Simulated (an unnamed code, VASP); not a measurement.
# Cross-check of W16O (O/W(110)) between VASP and the unnamed code, part 3 of 3

Aim: how closely do two programs agree when they are given the same cell, functional and k mesh? Of the first pair: The structure shown is the start of the unnamed-code relaxation below; VASP solves that cell, so the two are compared at the walk's first step.

VASP 6.6.1 and the unnamed code.

So far. Step 4 (Differences): The forces differ by 78 meV/Å r.m.s., which is 9.9 % of the r.m.s. force of 0.791 eV/Å (both taken over all components). Where the cell holds vacuum, a pressure given here is an average over it and none of the material. Step 5 (unnamed code: relaxation, PBE with D3(BJ)): This is the run of step 2 again, met here at its other cell.

## 6. VASP: single point, PBE with D3(BJ), relaxed atoms in a fixed cell, pair 2

Level of this step: PBE with D3(BJ), no spin polarisation; plane waves and PAW (W, O) (VASP).

The same cell, functional, mesh and smearing now go to VASP, with its own data sets.

Contents of INCAR:

```
SYSTEM = W16O
PREC = Accurate
ENCUT = 520
EDIFF = 1E-06
NELM = 120
ISMEAR = -1
SIGMA = 0.1
LREAL = .FALSE.
ALGO = Normal
GGA = PE
IVDW = 12
NBANDS = 68
LASPH = .TRUE.
LORBIT = 11
LWAVE = .FALSE.
LCHARG = .FALSE.
ISIF = 2
LDIPOL = .TRUE.
IDIPOL = 3
DIPOL = 0.5 0.5 0.479
LVHAR = .TRUE.
GGA_COMPAT = .FALSE.
NELMDL = -8
KPAR = 4
```

Contents of POSCAR:

```
W16O
1.0
    4.4689148570     -3.1600000000      0.0000000000
    4.4689148570      3.1600000000      0.0000000000
    0.0000000000      0.0000000000     26.3538566803
W O
16 1
Direct
    0.0000000000      0.0000000000      0.3415059932
    0.2500000000      0.2500000000      0.4262927269
    0.0021246717      0.0021246717      0.5103569833
    0.2447669198      0.2447669198      0.5949149065
    0.0000000000      0.5000000000      0.3415059932
    0.2500000000      0.7500000000      0.4262927269
    0.0015236428      0.4999947005      0.5119157917
    0.2519142701      0.7536440173      0.5963798547
    0.5000000000      0.0000000000      0.3415059932
    0.7500000000      0.2500000000      0.4262927269
    0.4999947005      0.0015236428      0.5119157917
    0.7536440173      0.2519142701      0.5963798547
    0.5000000000      0.5000000000      0.3415059932
    0.7500000000      0.7500000000      0.4262927269
    0.5006892881      0.5006892881      0.5117501616
    0.7630227437      0.7630227437      0.5920501424
    0.4371828352      0.4371828352      0.6408500546
```

Contents of KPOINTS:

```
Automatic mesh
0
Gamma
6 6 1
0 0 0
```

PAW data sets: W and O (PBE family, release 64).

The run is started by

```console
mpirun -np 4 vasp_std
```

Output:

```text
[banner, memory and clock lines left out]
running    4 mpi-ranks, on    1 nodes
[...]
[... a notice as in an earlier step ...]

 LDA part: xc-table for (Slater+PW92), standard interpolation
 POSCAR, INCAR and KPOINTS ok, starting setup
[...]
entering main loop
       N       E                     dE             d eps       ncg     rms          rms(c)
DAV:   1     0.586728535666E+03    0.58673E+03   -0.37948E+04  1768   0.119E+03
DAV:   2    -0.132095238305E+03   -0.71882E+03   -0.68202E+03  2560   0.265E+02
DAV:   3    -0.213673001487E+03   -0.81578E+02   -0.78932E+02  2048   0.882E+01
DAV:   4    -0.219651753997E+03   -0.59788E+01   -0.58578E+01  2840   0.203E+01
[...]
DAV:  34    -0.206048257457E+03   -0.35347E-05   -0.37677E-07  1240   0.199E-03    0.255E-03
DAV:  35    -0.206048259080E+03   -0.16229E-05   -0.21763E-07  1168   0.138E-03    0.141E-03
DAV:  36    -0.206048260034E+03   -0.95387E-06   -0.15472E-07  1200   0.131E-03
   1 F= -.21418490E+03 E0= -.21399663E+03  d E =-.376549E+00
```

OUTCAR, selected parts (step 6):

```text
 Edisp (eV)   -8.13664

  Total     -16.97250   -25.38362    -9.04485     0.00000     0.00000     0.03845
  in kB     -36.53365   -54.63876   -19.46923     0.00000     0.00000     0.08276
  external pressure =      -36.88 kB  Pullay stress =        0.00 kB

 POSITION                                       TOTAL-FORCE (eV/Angst)
 -----------------------------------------------------------------------------------
      0.00000      0.00000      9.00000        -0.002718      0.000000      0.706538
      2.23446      0.00000     11.23446         0.168163      0.000000     -0.615029
      0.01899      0.00000     13.44987         0.025114      0.000000      0.006835
      2.18769      0.00000     15.67830        -0.160909      0.000000     -0.203290
      2.23446      1.58000      9.00000        -0.020394     -0.000712      0.713343
      4.46891      1.58000     11.23446        -0.020856      0.050038     -0.444544
      2.24124      1.57517     13.49096        -0.009063      0.008267      0.085656
      4.49375      1.58547     15.71691         0.022604      0.134874     -0.209294
      2.23446     -1.58000      9.00000        -0.020394      0.000712      0.713343
      4.46891     -1.58000     11.23446        -0.020856     -0.050038     -0.444544
      2.24124     -1.57517     13.49096        -0.009063     -0.008267      0.085656
      4.49375     -1.58547     15.71691         0.022604     -0.134874     -0.209294
      4.46891      0.00000      9.00000         0.021623      0.000000      0.558801
      6.70337      0.00000     11.23446        -0.106066      0.000000     -0.631663
[...]
-----------------------------------------------------------------------------------
    total drift:                               -0.000269     -0.000000      0.000697

  FREE ENERGIE OF THE ION-ELECTRON SYSTEM (eV)
  ---------------------------------------------------
  free  energy   TOTEN  =      -214.1848995844 eV

  energy  without entropy=     -213.8083510797  energy(sigma->0) =     -213.99662533

[... 2 parts as in an earlier step ...]

[... 1 further part left out ...]
[key lines of the parts left out:]
E-fermi :  -0.3756
```

## 7. Side by side

What differs besides the data sets and the points named for the pairs above, as far as they apply: the data sets hold 230 valence electrons in the unnamed code (on its default PAW (the set named soft_2) files) and 102 in VASP. Total energies have different zeros and are not compared.

Compared:

```csv
quantity,unnamed code,VASP,difference
"work function, lower of the two faces (eV)",4.78,4.81,-0.03
"work function, higher of the two faces (eV)",4.92,4.93,-0.02
```

Forces on 10 of the 17 atoms, those with the largest forces and the largest differences (eV/Å; atoms numbered as in POSCAR):

```csv
atom,"unnamed code x, y, z","VASP x, y, z"
W1,"-0.003, 0.000, 0.533","-0.003, 0.000, 0.707"
W2,"0.167, 0.000, -0.571","0.168, 0.000, -0.615"
W4,"-0.003, 0.000, -0.001","-0.161, 0.000, -0.203"
W5,"-0.020, -0.001, 0.537","-0.020, -0.001, 0.713"
W9,"-0.020, 0.001, 0.537","-0.020, 0.001, 0.713"
W10,"-0.021, -0.043, -0.420","-0.021, -0.050, -0.445"
W12,"0.001, 0.000, -0.005","0.023, -0.135, -0.209"
W13,"0.022, 0.000, 0.387","0.022, 0.000, 0.559"
W14,"-0.106, 0.000, -0.587","-0.106, 0.000, -0.632"
W16,"0.003, 0.000, -0.003","0.123, 0.000, -0.228"
```

The forces differ by 89 meV/Å r.m.s., which is 34.7 % of the r.m.s. force of 0.256 eV/Å (both taken over all components). Where the cell holds vacuum, a pressure given here is an average over it and none of the material.

## 8. Results

```yaml
r_m_s_force_difference_single_point_pbe_with_d3_bj_start_cell_pair_1: 9.9 % of the r.m.s. force
r_m_s_force_difference_single_point_pbe_with_d3_bj_relaxed_atoms_in_a_fixed_cell_pair_2: 35 % of the r.m.s. force
```

**Reading.** The r.m.s. force difference is 35 % of the r.m.s. force (single point, PBE with D3(BJ), relaxed atoms in a fixed cell, pair 2), beyond the 3 % picked in this series as the mark of a large difference. The data sets hold unlike numbers of valence electrons (230 in the unnamed code and 102 in VASP), so part of the differences may come from the potentials. What causes the difference of the single point, PBE with D3(BJ), start cell, pair 1 pair stays open here. What causes the difference of the single point, PBE with D3(BJ), relaxed atoms in a fixed cell, pair 2 pair stays open here. Such differences can come from data sets, numerical settings and the points named under the comparisons, not from the functional's error against experiment.

[Lines on the potential files, build, host, timing and source positions are cut from VASP's logs without a mark.]

[Logs are printed without paths, hosts, clocks, repeated set-up lines and the standing remarks that a program may print on its own settings, such as how far it seeks lower states.]

[Hosts, paths, dates, database ids (printed as entryN), source tags and the programs' standing remarks are cut or masked in the printed files.]

[VASP runs that did not converge can be left out without a line of their own.]
